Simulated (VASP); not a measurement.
# ZrSb2H2O6 (P1) in VASP: single point with LDA

Aim: the single point of ZrSb2H2O6 with LDA.

All numbers are computed with VASP 6.6.1; they aren't measurements. Logs are shortened: lines on timing, memory, paths and dates and some standing lists are left out, and cuts for length are marked.

## Step 1: The cell of the first run

The typed cell holds 11 atoms: a = 5.763 Å, b = 5.721 Å, c = 5.812 Å, α = 92.95°, β = 88.52°, γ = 120.67°.

## Step 2: Single point, LDA

The input, INCAR:

```
SYSTEM = ZrSb2H2O6
PREC     = Accurate       ! precision mode
ENCUT    = 600            ! plane-wave cutoff, eV
EDIFF    = 1E-6           ! SCF threshold, eV
ISMEAR   = -1             ! smearing method
SIGMA    = 0.1            ! smearing width, eV
LREAL    = .FALSE.        ! projectors in reciprocal space
LASPH    = .TRUE.         ! aspherical terms in the spheres
NELM     = 120            ! most SCF steps
ALGO     = Normal         ! electronic algorithm
ISIF     = 2              ! what is computed and relaxed
LWAVE    = .FALSE.        ! write WAVECAR
LCHARG   = .FALSE.        ! write CHGCAR
NBANDS   = 41             ! bands
GGA_COMPAT= .FALSE.
```

The input, KPOINTS:

```
Automatic mesh
0
G
  4 4 3
  0 0 0
```

The input, POSCAR:

```
ZrSb2H2O6
1.0
    5.7622406900     -0.0203668900      0.0736617600
   -2.8987581100      4.9298736400     -0.1460950900
    0.0758508700     -0.1299169000      5.8097524000
Sb Zr H O
2 1 2 6
Direct
    0.3397550000      0.6835860000      0.2736880000
    0.6792810000      0.3767870000      0.7226630000
    0.9960880000      0.9967410000      0.9987290000
    0.3135780000      0.6813480000      0.5442590000
    0.6561580000      0.2985230000      0.4538400000
    0.1592030000      0.8096690000      0.2264490000
    0.1752560000      0.3613090000      0.2376230000
    0.6000070000      0.8047290000      0.2156730000
    0.8291600000      0.1589610000      0.7812120000
    0.8403860000      0.6723340000      0.7716970000
    0.3468310000      0.1915860000      0.8002750000
```

Potentials or basis: VASP PAW LDA potentials, release 64 (Sb, Zr_sv, H, O).

Command:

```bash
$ cat potpaw_LDA.64/Sb/POTCAR potpaw_LDA.64/Zr_sv/POTCAR potpaw_LDA.64/H/POTCAR potpaw_LDA.64/O/POTCAR > POTCAR
$ mpirun -np 1 vasp_std > vasp.out
```

OUTCAR:

```text
SYSTEM = ZrSb2H2O6
   PREC = Accurate
   ENCUT = 600
   EDIFF = 1E-6
   ISMEAR = -1
   LREAL = .FALSE.
   LASPH = .TRUE.
   NELM = 120
   ISIF = 2

 ion  position               nearest neighbor table
   1  0.340  0.684  0.274-   8 1.33   6 1.57   4 1.58   7 1.59   3 3.62   3 3.67   3 3.71
   2  0.679  0.377  0.723-  10 1.47   5 1.59  11 1.71   9 1.89   3 3.38   3 3.76
   3  0.996  0.997  0.999-  10 2.03  11 2.09   9 2.12   7 2.22   6 2.24   8 2.33   2 3.38   1 3.62
                             1 3.67   1 3.71   2 3.76
   4  0.314  0.681  0.544-   1 1.58
   5  0.656  0.299  0.454-   2 1.59
   6  0.159  0.810  0.226-   1 1.57   3 2.24
   7  0.175  0.361  0.238-   1 1.59   3 2.22
   8  0.600  0.805  0.216-   1 1.33   3 2.33
   9  0.829  0.159  0.781-   2 1.89   3 2.12
  10  0.840  0.672  0.772-   2 1.47   3 2.03
  11  0.347  0.192  0.800-   2 1.71   3 2.09

 -----------------------------------------------------------------------------
|                                                                             |
|           W    W    AA    RRRRR   N    N  II  N    N   GGGG   !!!           |
|           W    W   A  A   R    R  NN   N  II  NN   N  G    G  !!!           |
|           W    W  A    A  R    R  N N  N  II  N N  N  G       !!!           |
|           W WW W  AAAAAA  RRRRR   N  N N  II  N  N N  G  GGG   !            |
|           WW  WW  A    A  R   R   N   NN  II  N   NN  G    G                |
|           W    W  A    A  R    R  N    N  II  N    N   GGGG   !!!           |
|                                                                             |
|     The distance between some ions is very small. Please check the          |
|     nearest-neighbor list in the OUTCAR file.                               |
|     I HOPE YOU KNOW WHAT YOU ARE DOING!                                     |
|                                                                             |
 -----------------------------------------------------------------------------

  LATTYP: Found a triclinic cell.
 ALAT       =     5.7208213101
 B/A-ratio  =     0.9935663938
 C/A-ratio  =     1.0158855690
 COS(alpha) =     0.0254723989
 COS(beta)  =     0.0514057731
 COS(gamma) =     0.4893800134

  Lattice vectors:

 A1 = (  -2.8987581100,   4.9298736400,  -0.1460950900)
 A2 = (   2.8634825800,   4.9095067500,  -0.0724333300)
 A3 = (  -0.0758508700,   0.1299169000,  -5.8097524000)

Analysis of symmetry for initial positions (statically):
=====================================================================
 Subroutine PRICEL returns:
 Original cell was already a primitive cell.

 Routine SETGRP: Setting up the symmetry group for a
 triclinic supercell.

 Subroutine GETGRP returns: Found  1 space group operations
 (whereof  1 operations were pure point group operations)
 out of a pool of  2 trial point group operations.

The static configuration has the point symmetry C_1 .

Analysis of symmetry for dynamics (positions and initial velocities):
=====================================================================
 Subroutine PRICEL returns:
 Original cell was already a primitive cell.

 Routine SETGRP: Setting up the symmetry group for a
 triclinic supercell.

 Subroutine GETGRP returns: Found  1 space group operations
 (whereof  1 operations were pure point group operations)
 out of a pool of  2 trial point group operations.

The dynamic configuration has the point symmetry C_1 .

 Subroutine INISYM returns: Found  1 space group operations
 (whereof  1 operations are pure point group operations),
 and found     1 'primitive' translations

----------------------------------------------------------------------------------------

                                     Primitive cell

  volume of cell :     164.5864

  direct lattice vectors                    reciprocal lattice vectors
     5.762240690 -0.020366890  0.073661760     0.173904823  0.102256248  0.000016177
    -2.898758110  4.929873640 -0.146095090     0.000660788  0.203368011  0.004539061
     0.075850870 -0.129916900  5.809752400    -0.002188320  0.003817494  0.172238311
[... 27 lines left out ...]
                 9           9
                10          10
                11          11

----------------------------------------------------------------------------------------

 KPOINTS: Automatic mesh

Automatic generation of k-mesh.
 Grid dimensions read from file:
 generate k-points for:    4    4    3

 Generating k-lattice:

  Cartesian coordinates                     Fractional coordinates (reciprocal lattice)
     0.043476206  0.025564062  0.000004044     0.250000000 -0.000000000  0.000000000
     0.000165197  0.050842003  0.001134765    -0.000000000  0.250000000  0.000000000
    -0.000729440  0.001272498  0.057412770     0.000000000  0.000000000  0.333333333

  Length of vectors
     0.050435124  0.050854933  0.057431503

  Shift w.r.t. Gamma in fractional coordinates (k-lattice)
     0.000000000  0.000000000  0.000000000

 Subroutine IBZKPT returns following result:
 ===========================================

 Found     26 irreducible k-points:

 Following reciprocal coordinates:
            Coordinates               Weight
  0.000000  0.000000  0.000000      1.000000
  0.250000  0.000000  0.000000      2.000000
  0.500000  0.000000  0.000000      1.000000
  0.000000  0.250000  0.000000      2.000000
  0.250000  0.250000  0.000000      2.000000
  0.500000  0.250000  0.000000      2.000000
[... 16 lines left out ...]
 -0.000000 -0.250000  0.333333      2.000000
  0.250000 -0.250000  0.333333      2.000000
 [... further k-points ...]
   k-points           NKPTS =     26   k-points in BZ     NKDIM =     26   number of bands    NBANDS=     41
   number of dos      NEDOS =    301   number of ions     NIONS =     11
   total plane-waves  NPLWV = 110592
   dimension x,y,z NGX =    48 NGY =   48 NGZ =   48
   dimension x,y,z NGXF=    96 NGYF=   96 NGZF=   96
   ions per type =               2   1   2   6
   NGX,Y,Z   is equivalent  to a cutoff of  13.85, 13.95, 13.73 a.u.
   NGXF,Y,Z  is equivalent  to a cutoff of  27.69, 27.90, 27.46 a.u.
 SYSTEM =  ZrSb2H2O6
   PREC   = accura    normal or accurate (medium, high low for compatibility)
   ISTART =      0    job   : 0-new  1-cont  2-samecut
   ICHARG =      2    charge: 1-file 2-atom 10-const
   ISPIN  =      1    spin polarized calculation?
   LNONCOLLINEAR =      F non collinear calculations
   LSORBIT =      F    spin-orbit coupling
   LASPH  =      T    aspherical Exc in radial PAW
   ENCUT  =  600.0 eV  44.10 Ry    6.64 a.u.  11.51 11.43 11.61*2*pi/ulx,y,z
   NELM   =    120;   NELMIN=  2; NELMDL= -5     # of ELM steps
   EDIFF  = 0.1E-05   stopping-criterion for ELM
   LREAL  =      F    real-space projection
   EDIFFG = 0.1E-04   stopping-criterion for IOM
   NSW    =      0    number of steps for IOM
   IBRION =     -1    ionic relax: 0-MD 1-quasi-New 2-CG
   NFREE  =      0    steps in history (QN), initial steepest desc. (CG)
   ISIF   =      2    stress and relaxation
   ISYM   =      2    0-nonsym 1-usesym 2-fastsym
   POTIM  = 0.5000    time-step for ionic-motion
   TEBEG  =    0.0;   TEEND  =   0.0 temperature during run
   PSTRESS=    0.0 pullay stress
   NELECT =      60.0000    total number of electrons
   NUPDOWN=      -1.0000    fix difference up-down
   EMIN   =  10.00;   EMAX   =-10.00  energy-range for DOS
   EFERMI =   0.00;   METHOD = LEGACY
   ISMEAR =    -1;   SIGMA  =   0.10  broadening in eV -4-tet -1-fermi 0-gaus
   EFERMI_NEDOS =   21; number of points for ismear=-14 and -15
   IALGO  =     38    algorithm
   IMIX   =      4    mixing-type and parameters
     AMIX     =   0.40;   BMIX     =  1.00
     AMIX_MAG =   1.60;   BMIX_MAG =  1.00
  volume/ion in A,a.u.               =      14.96       100.97
  Fermi-wavevector in a.u.,A,eV,Ry     =   1.169483  2.210003 18.608562  1.367691
  Thomas-Fermi vector in A             =   2.305955
   LORBIT       =      0    0 simple, 1 ext, 2 COOP (PROOUT), +10 PAW based schemes
   GGA     = CA    functional components
   LHFCALC =     F    Hartree Fock is set to
   AEXX    =    0.0000 exact exchange contribution
   IVDW    =     0    specifies the selected vdW correction
   LEPSILON=     F    determine dielectric tensor
   LRPA    =     F    only Hartree local field effects (RPA)
 non-spin polarized calculation
  energy-cutoff  :      600.00
  volume of cell :      164.59
 maximum number of plane-waves:      5511
 NGX is ok and might be reduce to    48
   NGX = 23   NGY = 23   NGZ = 23

 number of electron      59.9999996 magnetization

 Free energy of the ion-electron system (eV)
  ---------------------------------------------------
  ext. energy  EPLUGINS =         0.00000000
  ---------------------------------------------------
  free energy    TOTEN  =       -49.82784043 eV

  energy without entropy =      -49.82784036  energy(sigma->0) =      -49.82784040

 E-fermi :   3.6568     XC(G=0):  -9.2813

 val. band max:        1.8907841129   @ k =   0.5000   0.0000   0.0000
 cond. band min:       5.2548536400   @ k =   0.0000  -0.0000   0.3333
 fundamental gap:      3.3640695271
 Fermi energy:         3.6568315846

 k-point     1 :       0.0000    0.0000    0.0000
  band No.  band energies     occupation
      1     -46.2581      2.00000
      2     -24.6303      2.00000
      3     -24.4908      2.00000
      4     -24.3912      2.00000
      5     -18.5215      2.00000
      6     -18.2619      2.00000
[... 1045 lines left out ...]
     40      10.0285      0.00000
     41      11.1310      0.00000

 [... further k-points ...]
[... 5 lines left out ...]
  --------------------------------------------------------------------------------------
  -------------------------------------------------------------------------------------
  Total       99.9490922    110.0626786     14.0583947     31.0093915      1.2758106    -17.6248525
  in kB      972.9612601   1071.4126580    136.8524030    301.8630386     12.4194653   -171.5703301
  external PRESSURE =     727.0754404 kB  Pullay stress =       0.0000000 kB

 VOLUME and BASIS-vectors are now :
 -----------------------------------------------------------------------------
  energy-cutoff  :      600.00
  volume of cell :      164.59
      direct lattice vectors                 reciprocal lattice vectors
     5.762240690 -0.020366890  0.073661760     0.173904823  0.102256248  0.000016177
    -2.898758110  4.929873640 -0.146095090     0.000660788  0.203368011  0.004539061
     0.075850870 -0.129916900  5.809752400    -0.002188320  0.003817494  0.172238311

 POSITION                                       TOTAL-FORCE (eV/Angst)
 -----------------------------------------------------------------------------------
     -0.00304      3.32752      1.51522       -38.747560    -19.717111     23.307469
      2.87678      1.74979      4.19348         4.369256    -32.177377     -8.772976
      2.92614      4.76377      5.73012        -0.130432      3.254094      1.682421
     -0.12687      3.28186      3.08557        -0.119478      0.137897      4.141290
      2.95002      1.39936      2.64142        -0.009829     -0.214535     -2.501090
     -1.41249      3.95890      1.20905       -21.931829     10.054288     -6.939857
     -0.01946      1.74677      1.34065        -0.219529    -22.759504     -4.630644
      1.14103      3.92697      1.17964        60.675670     31.780847    -19.563656
      4.37629      0.66528      4.57650         1.750436     -0.846760      2.252691
      2.95211      3.19715      4.44705         1.768595     35.133734      7.288130
      1.50386      0.83346      4.64696        -7.405300     -4.645573      3.736224
 -----------------------------------------------------------------------------------
    total drift:                                0.002318      0.001452     -0.000461

  FREE ENERGIE OF THE ION-ELECTRON SYSTEM (eV)
  ---------------------------------------------------
  free  energy   TOTEN  =       -49.8278404314 eV

  energy  without entropy=      -49.8278403643  energy(sigma->0) =      -49.82784040
```

It took 4.5 min on 1 thread of Intel Xeon 8259CL, shared host; peak memory 0.36 GiB.

Results:

```
Free energy            : -49.8278 eV
Pressure               : 72.7 GPa
Largest force          : 71.234 eV/Å
Band gap on the k mesh : 3.36 eV (least direct gap 3.39 eV)
```

Forces in eV/Å, atoms in the order of the input:
```
Sb  -38.748 -19.717  23.307
Sb    4.369 -32.177  -8.773
Zr   -0.130   3.254   1.682
H    -0.119   0.138   4.141
H    -0.010  -0.215  -2.501
O   -21.932  10.054  -6.940
O    -0.220 -22.760  -4.631
O    60.676  31.781 -19.564
O     1.750  -0.847   2.253
O     1.769  35.134   7.288
O    -7.405  -4.646   3.736
```

Stress tensor (GPa, compression positive):
```
 97.30  30.19 -17.16
 30.19 107.14   1.24
-17.16   1.24  13.69
```

Caveat: atoms lie so close that the PAW spheres overlap strongly, which falsifies energies and pressures; the stress differs along the axes, from 14 to 107 GPa; spin-orbit coupling is left out, which moves the levels of the heavy elements; forces of over 1 eV/Å act on the atoms, so gaps and moduli don't describe the material at rest. A k mesh can miss the band edges.
